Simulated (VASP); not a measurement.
Method: PBEsol GGA, VASP's PBE PAW potentials (set 64) (plane waves; VASP).

VASP input:

KPOINTS:
```
Automatic mesh
0
Gamma
14 14 7
0 0 0
```

### POSCAR
```
Zn
1
    1.3227026814    -2.2909886655     0.0000000000
    1.3227026814     2.2909886655     0.0000000000
    0.0000000000    -0.0000000000     4.6462310815
Zn
2
Direct
  0.3333330000   0.6666670000   0.2500000000
  0.6666670000   0.3333330000   0.7500000000
```

**INCAR**
```
NELM = 100
ISIF = 3   ! ions, shape and volume
ALGO = Normal   ! blocked Davidson
IBRION = 2   ! conjugate gradients
LCHARG = F
ENCUT = 520   ! plane-wave cut-off (eV)
LASPH = T   ! aspherical one-centre terms
NSW = 60   ! most ionic steps
LMAXMIX = 4   ! l cut-off of mixed one-centre charges
EDIFFG = -0.01   ! ionic stop
SIGMA = 0.1   ! width (eV)
PREC = Accurate
SYSTEM = Zn
LWAVE = F
GGA = PS   ! PBEsol
EDIFF = 1E-6
LREAL = F   ! projection in real space or not
ISMEAR = 1   ! Methfessel-Paxton
```

POTCAR, in this order: Zn (PBE.64 set). Program: vasp_std.

Output

File OSZICAR:
```
       N       E                     dE             d eps       ncg     rms          rms(c)
DAV:   1     0.932495526547E+02    0.93250E+02   -0.12928E+04  3144   0.241E+03
DAV:   2    -0.107069198014E+01   -0.94320E+02   -0.92882E+02  3160   0.298E+02
DAV:   3    -0.349988646057E+01   -0.24292E+01   -0.24256E+01  3824   0.596E+01
DAV:   4    -0.350625697198E+01   -0.63705E-02   -0.63702E-02  3736   0.303E+00
DAV:   5    -0.350626597375E+01   -0.90018E-05   -0.90018E-05  3680   0.949E-02    0.488E+00
DAV:   6    -0.319394756809E+01    0.31232E+00   -0.15259E+00  3136   0.285E+01    0.346E+00
DAV:   7    -0.317858773645E+01    0.15360E-01   -0.49926E-02  3912   0.429E+00    0.180E+00
DAV:   8    -0.317102833588E+01    0.75594E-02   -0.19871E-03  4304   0.741E-01    0.537E-02
DAV:   9    -0.317097923977E+01    0.49096E-04   -0.23949E-04  4384   0.254E-01    0.299E-02
DAV:  10    -0.317098334334E+01   -0.41036E-05   -0.21175E-05  3440   0.464E-02    0.316E-03
DAV:  11    -0.317098318016E+01    0.16318E-06   -0.56584E-07  2256   0.136E-02
   1 F= -.31709832E+01 E0= -.31709871E+01  d E =-.317098E+01
       N       E                     dE             d eps       ncg     rms          rms(c)
DAV:   1    -0.317113034220E+01   -0.14700E-03   -0.19440E-03  3440   0.752E-01    0.836E-02
DAV:   2    -0.317101173914E+01    0.11860E-03   -0.43068E-04  3448   0.462E-01    0.332E-02
DAV:   3    -0.317099260483E+01    0.19134E-04   -0.11505E-05  3784   0.610E-02    0.176E-02
DAV:   4    -0.317098563560E+01    0.69692E-05   -0.42464E-06  3464   0.424E-02    0.167E-03
DAV:   5    -0.317098587159E+01   -0.23600E-06   -0.17592E-06  2216   0.168E-02
   2 F= -.31709859E+01 E0= -.31709951E+01  d E =-.269144E-05
```

### OUTCAR
```
------------------------ aborting loop because EDIFF is reached ----------------------------------------
  FORCE on cell =-STRESS in cart. coord.  units (eV):
  Direction    XX          YY          ZZ          XY          YZ          ZX
  --------------------------------------------------------------------------------------
  Total       -0.0171536     -0.0171536     -0.0137655      0.0000000      0.0000000     -0.0000000
  in kB       -0.9754675     -0.9754678     -0.7828017      0.0000000      0.0000000     -0.0000000
  external PRESSURE =      -0.9112457 kB  Pullay stress =       0.0000000 kB
  volume of cell :       28.17
      direct lattice vectors                 reciprocal lattice vectors
     1.322710324 -2.291001902  0.000000000     0.378011717 -0.218245127 -0.000000000
     1.322710324  2.291001902  0.000000000     0.378011717  0.218245127 -0.000000000
     0.000000000  0.000000000  4.648701462     0.000000000  0.000000000  0.215113835
 POSITION                                       TOTAL-FORCE (eV/Angst)
 -----------------------------------------------------------------------------------
      1.32271      0.76367      1.16218         0.000000     -0.000000      0.000000
      1.32271     -0.76367      3.48653        -0.000000      0.000000      0.000000
 -----------------------------------------------------------------------------------
    total drift:                                0.000000      0.000067      0.000004
  FREE ENERGIE OF THE ION-ELECTRON SYSTEM (eV)
  ---------------------------------------------------
  free  energy   TOTEN  =        -3.1709858716 eV

  energy  without entropy=       -3.1710135406  energy(sigma->0) =       -3.17099509

 reached required accuracy - stopping structural energy minimisation
```
(Selected blocks of OUTCAR.)

CONTCAR:
```
Zn
   1.00000000000000
     1.3227103235367810   -2.2910019020764283    0.0000000000000000
     1.3227103235367810    2.2910019020764283    0.0000000000000000
     0.0000000000000000    0.0000000000000000    4.6487014617206555
  Zn
     2
Direct
     0.3333330000000032    0.6666669999999968    0.2500000000000000
     0.6666669999999968    0.3333330000000032    0.7500000000000000
```

The compound is Zn in the hcp structure. This run relaxes it. Symmetry was kept, so distortions that lower it aren't found. The start is the result of an earlier pass.
